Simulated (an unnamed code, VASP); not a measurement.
# WSe2 (2H-WSe2 monolayer) in two plane-wave programs

One calculation is typed for both programs; each brings its own data sets and cutoff. How far apart do they land?

Calculated with the unnamed code; plane waves, with VASP 6.6.1 beside it; band structure at PBE with D3(BJ), band structure at PBE with D3(BJ), spin-orbit coupling and single point at PBE with D3(BJ).

## 1. Starting point

The cell holds 3 atoms: 1 W and 2 Se. Its edges and angles: a = 3.279 Å, b = 3.279 Å, c = 22.000 Å, α = 90.0°, β = 90.0°, γ = 120.0°. Vacuum lies along c.

As a file:

```xyz
3
Lattice="3.2787 0.0000 0.0000 -1.6393 2.8394 0.0000 0.0000 0.0000 22.0000" Properties=species:S:1:pos:R:3
W     0.0000    1.8929   11.0000
Se    1.6393    0.9465    9.3147
Se    1.6393    0.9465   12.6853
```

## 2. VASP: band structure, PBE with D3(BJ)

The same path points are solved in both programs, so levels can be compared one by one.

Lines of VASP's logs that name or quote its potential files are left out.

INCAR

```
SYSTEM = WSe2
PREC = Normal
ENCUT = 350
EDIFF = 1E-06
NELM = 120
ISMEAR = 0
SIGMA = 0.03
LREAL = .FALSE.
ALGO = Fast
GGA = PE
IVDW = 12
NBANDS = 15
LASPH = .TRUE.
LORBIT = 11
LWAVE = .FALSE.
LCHARG = .TRUE.
IDIPOL = 3
LDIPOL = .TRUE.
DIPOL = 0.5 0.5 0.5
LVHAR = .TRUE.
LVACPOTAV = .TRUE.
NEDOS = 1500
LELF = .TRUE.
```

POSCAR

```
WSe2
1.0
    3.2786754165      0.0000000000      0.0000000000
   -1.6393377083      2.8394162015      0.0000000000
    0.0000000000      0.0000000000     22.0000000000
W Se
1 2
Direct
    0.3333333333      0.6666666667      0.5000000000
    0.6666666667      0.3333333333      0.4233974758
    0.6666666667      0.3333333333      0.5766025242
```

KPOINTS

```
Automatic mesh
0
Gamma
12 12 1
0 0 0
```

KPOINTS_OPT

```
Line mode
14
Line-mode
Reciprocal
  0.00000000   0.00000000   0.00000000 GAMMA
  0.50000000   0.00000000   0.00000000 M

  0.50000000   0.00000000   0.00000000 M
  0.33333333   0.33333333   0.00000000 K

  0.33333333   0.33333333   0.00000000 K
  0.00000000   0.00000000   0.00000000 GAMMA
```

PAW data sets: W and Se (PBE family, release 64).

Command:

```bash
$ mpirun -np 4 vasp_std
```

Numbers of over 12 decimals in the logs are rounded to 6 here.

Log:

```text
[banner, memory and clock lines left out]
running    4 mpi-ranks, on    1 nodes
 distrk:  each k-point on    4 cores,    1 groups
 distr:  one band on    1 cores,    4 groups

 POSCAR found type information on POSCAR W Se
 POSCAR found :  2 types and       3 ions
 LDA part: xc-table for (Slater+PW92), standard interpolation
|                                                                             |
|           W    W    AA    RRRRR   N    N  II  N    N   GGGG   !!!           |
|           W    W   A  A   R    R  NN   N  II  NN   N  G    G  !!!           |
|           W    W  A    A  R    R  N N  N  II  N N  N  G       !!!           |
|           W WW W  AAAAAA  RRRRR   N  N N  II  N  N N  G  GGG   !            |
|           WW  WW  A    A  R   R   N   NN  II  N   NN  G    G                |
|           W    W  A    A  R    R  N    N  II  N    N   GGGG   !!!           |
|                                                                             |
|     The number of bands has been changed from the values supplied in        |
|     The orbitals not found in the WAVECAR file will be initialized with     |
|     random numbers, which is usually adequate. For correlated               |
|     calculations, however, you should redo the groundstate calculation.     |
|     I found NBANDS = 15. Now, NBANDS = 16.                                  |
|                                                                             |

 POSCAR, INCAR and KPOINTS ok, starting setup
 FFT: planning ... GRIDC
 FFT: planning ... GRID_SOFT
 FFT: planning ... GRID
 WAVECAR not read
 entering main loop
       N       E                     dE             d eps       ncg     rms          rms(c)
DAV:   1     0.102205008110E+03    0.10221E+03   -0.49362E+03   608   0.606E+02
DAV:   2    -0.111487285677E+02   -0.11335E+03   -0.10431E+03   872   0.145E+02
DAV:   3    -0.224976186885E+02   -0.11349E+02   -0.11239E+02   872   0.549E+01
DAV:   4    -0.226941366337E+02   -0.19652E+00   -0.19588E+00   720   0.877E+00
DAV:   5    -0.226976944134E+02   -0.35578E-02   -0.35571E-02   864   0.104E+00    0.224E+01
RMM:   6    -0.218788920470E+02    0.81880E+00   -0.18206E+00   680   0.668E+00    0.816E+00
RMM:   7    -0.216968656666E+02    0.18203E+00   -0.54325E-01   683   0.427E+00    0.562E+00
RMM:   8    -0.216640232962E+02    0.32842E-01   -0.29216E-01   730   0.296E+00    0.949E-01
RMM:   9    -0.216604796401E+02    0.35437E-02   -0.33889E-02   718   0.161E+00    0.120E+00
RMM:  10    -0.216604502506E+02    0.29389E-04   -0.74017E-03   746   0.374E-01    0.963E-01
RMM:  11    -0.216601756768E+02    0.27457E-03   -0.19875E-03   766   0.233E-01    0.482E-01
RMM:  12    -0.216600269504E+02    0.14873E-03   -0.51656E-04   766   0.117E-01    0.221E-01
RMM:  13    -0.216601202688E+02   -0.93318E-04   -0.17199E-04   781   0.611E-02    0.725E-02
RMM:  14    -0.216605207196E+02   -0.40045E-03   -0.14002E-04   770   0.539E-02    0.787E-02
RMM:  15    -0.216605928439E+02   -0.72124E-04   -0.28733E-05   791   0.229E-02    0.783E-02
RMM:  16    -0.216607034887E+02   -0.11064E-03   -0.12844E-05   734   0.151E-02    0.259E-02
RMM:  17    -0.216607414018E+02   -0.37913E-04   -0.34150E-06   630   0.832E-03    0.167E-02
RMM:  18    -0.216607706321E+02   -0.29230E-04   -0.19335E-06   626   0.518E-03    0.351E-03
RMM:  19    -0.216607723246E+02   -0.16925E-05   -0.36641E-07   487   0.250E-03    0.273E-03
RMM:  20    -0.216607741312E+02   -0.18066E-05   -0.11826E-07   432   0.168E-03    0.418E-03
RMM:  21    -0.216607745530E+02   -0.42182E-06   -0.31381E-08   318   0.115E-03
|                                                                             |
|           W    W    AA    RRRRR   N    N  II  N    N   GGGG   !!!           |
|           W    W   A  A   R    R  NN   N  II  NN   N  G    G  !!!           |
|           W    W  A    A  R    R  N N  N  II  N N  N  G       !!!           |
|           W WW W  AAAAAA  RRRRR   N  N N  II  N  N N  G  GGG   !            |
|           WW  WW  A    A  R   R   N   NN  II  N   NN  G    G                |
|           W    W  A    A  R    R  N    N  II  N    N   GGGG   !!!           |
|                                                                             |
|     Did not find any points to average over, which means that no vacuum     |
|     field-free region was found. Please increase the size of  your cell     |
|     in the dimension of the dipole correction to obtain accurate            |
|     workfunction values.                                                    |
|                                                                             |

   1 F= -.22677603E+02 E0= -.22677603E+02  d E =-.234425E-11
 Start KPOINTS_OPT (optional k-point list driver)
k-point batch [1-19\42]
       N       E                     dE             ncg
DAV:   1    -0.260389003021E+03   -0.61906E+04      616
DAV:   2    -0.228596619590E+04   -0.20256E+04      904
DAV:   3    -0.248948035395E+04   -0.20351E+03      840
DAV:   4    -0.249305074542E+04   -0.35704E+01      696
DAV:   5    -0.249312108020E+04   -0.70335E-01      800
DAV:   6    -0.249312357232E+04   -0.24921E-02      784
DAV:   7    -0.249312368289E+04   -0.11056E-03      872
DAV:   8    -0.249312368537E+04   -0.24794E-05      672
DAV:   9    -0.249312368554E+04   -0.17205E-06      592
[...]
k-point batch [39-42\42]
       N       E                     dE             ncg
DAV:   1     0.702802006385E+04   -0.17550E+03      128
DAV:   2     0.666996160655E+04   -0.35806E+03      176
DAV:   3     0.662433557776E+04   -0.45626E+02      176
DAV:   4     0.662325574820E+04   -0.10798E+01      160
DAV:   5     0.662323397005E+04   -0.21778E-01      160
DAV:   6     0.662323321261E+04   -0.75744E-03      144
DAV:   7     0.662323319351E+04   -0.19103E-04      192
DAV:   8     0.662323319237E+04   -0.11311E-05      120
DAV:   9     0.662323319230E+04   -0.74653E-07      136
```

Parts of OUTCAR (step 2):

```text
ion  position               nearest neighbor table
   1  0.333  0.667  0.500-   2 2.53   3 2.53   2 2.53   3 2.53   2 2.53   3 2.53
   2  0.667  0.333  0.423-   1 2.53   1 2.53   1 2.53
   3  0.667  0.333  0.577-   1 2.53   1 2.53   1 2.53

  LATTYP: Found a hexagonal cell.
 ALAT       =     3.2786754165
 C/A-ratio  =     6.7100268265

 Subroutine GETGRP returns: Found 12 space group operations
 (whereof 12 operations were pure point group operations)

The static configuration has the point symmetry D_3h.

 Found     19 irreducible k-points:

   k-points           NKPTS =     19   k-points in BZ     NKDIM =     19   number of bands    NBANDS=     16

   dimension x,y,z NGX =    16 NGY =   16 NGZ =  108
   dimension x,y,z NGXF=    32 NGYF=   32 NGZF=  216

   ENCUT  =  350.0 eV  25.72 Ry    5.07 a.u.   5.00  5.00 33.56*2*pi/ulx,y,z

   NELECT =      18.0000    total number of electrons

 k-points in reciprocal lattice and weights: Automatic mesh
   0.00000000  0.00000000  0.00000000       0.007
   0.08333333 -0.00000000  0.00000000       0.042
   0.16666667 -0.00000000  0.00000000       0.042
   0.25000000  0.00000000  0.00000000       0.042
   0.33333333 -0.00000000  0.00000000       0.042
   0.41666667  0.00000000  0.00000000       0.042
   0.50000000  0.00000000  0.00000000       0.021
   0.08333333  0.08333333  0.00000000       0.042
   0.16666667  0.08333333  0.00000000       0.083
[...]
0.33333333  0.25000000  0.00000000       0.083
   0.33333333  0.33333333  0.00000000       0.014

 dipolmoment           0.000000      0.000000      0.000000 electrons x Angstroem

 average (electrostatic) potential at core
       1 -47.8075       2 -60.3246       3 -60.3246

 E-fermi :  -1.9424

 k-point     1 :       0.0000    0.0000    0.0000
  band No.  band energies     occupation
    ...
      5      -4.3621      2.00000
      6      -4.3392      2.00000
      7      -3.2247      2.00000
      8      -3.2247      2.00000
      9      -2.5216      2.00000
     10       0.9490      0.00000
     11       0.9490      0.00000
     12       1.1003      0.00000
     13       1.1003      0.00000
     14       2.2084      0.00000
    ...

 k-point     2 :       0.0833   -0.0000    0.0000
  band No.  band energies     occupation
    ...
      5      -4.5545      2.00000
      6      -4.2587      2.00000
      7      -3.4045      2.00000
      8      -3.2127      2.00000
      9      -2.5437      2.00000
     10       0.6286      0.00000
     11       0.6976      0.00000
     12       0.9617      0.00000
     13       1.1276      0.00000
     14       2.5139      0.00000
    ...

 k-point     3 :       0.1667   -0.0000    0.0000
  band No.  band energies     occupation
    ...
      5      -5.0562      2.00000
      6      -3.9723      2.00000
      7      -3.8248      2.00000
      8      -3.3967      2.00000
      9      -2.6957      2.00000
     10       0.0111      0.00000
     11       0.4895      0.00000
     12       0.6496      0.00000
     13       1.5235      0.00000
     14       2.9586      0.00000
    ...

 Edisp (eV)   -1.01683

  Total       0.00022     0.00022    -0.09779    -0.00000     0.00000     0.00000
  in kB       0.00171     0.00171    -0.76501    -0.00000     0.00000     0.00000
  external pressure =       -0.25 kB  Pullay stress =        0.00 kB

  energy-cutoff  :      350.00
  volume of cell :      204.81
      direct lattice vectors                 reciprocal lattice vectors
     3.278675417  0.000000000  0.000000000     0.305001219  0.176092536  0.000000000
    -1.639337708  2.839416202  0.000000000     0.000000000  0.352185072  0.000000000
     0.000000000  0.000000000 22.000000000     0.000000000  0.000000000  0.045454545

 POSITION                                       TOTAL-FORCE (eV/Angst)
 -----------------------------------------------------------------------------------
     -0.00000      1.89294     11.00000        -0.000000      0.000000      0.000000
      1.63934      0.94647      9.31474        -0.000000      0.000000      0.008614
      1.63934      0.94647     12.68526         0.000000     -0.000000     -0.008614
 -----------------------------------------------------------------------------------
    total drift:                                0.000001     -0.000001      0.000000

  FREE ENERGIE OF THE ION-ELECTRON SYSTEM (eV)
  ---------------------------------------------------
  free  energy   TOTEN  =       -22.6776034557 eV

  energy  without entropy=      -22.6776034557  energy(sigma->0) =      -22.67760346

 vacuum level on the upper side and lower side of the slab         2.989         2.989

 total charge
# of ion       s       p       d       tot
------------------------------------------
    1        0.537   0.624   4.200   5.361
    2        1.475   2.352   0.068   3.895
    3        1.475   2.352   0.068   3.895
--------------------------------------------------
tot          3.487   5.327   4.336  13.150

[... 3 further parts left out ...]
```

This run has no spin polarisation, although W can carry a moment.

[end of part 1 of 3]

[Lines on the potential files, build, host, timing and source positions are cut from VASP's logs without a mark.]

[Logs are printed without paths, hosts, clocks, repeated set-up lines and the standing remarks that a program may print on its own settings, such as how far it seeks lower states.]

[Hosts, paths, dates, database ids (printed as entryN), source tags and the programs' standing remarks are cut or masked in the printed files.]
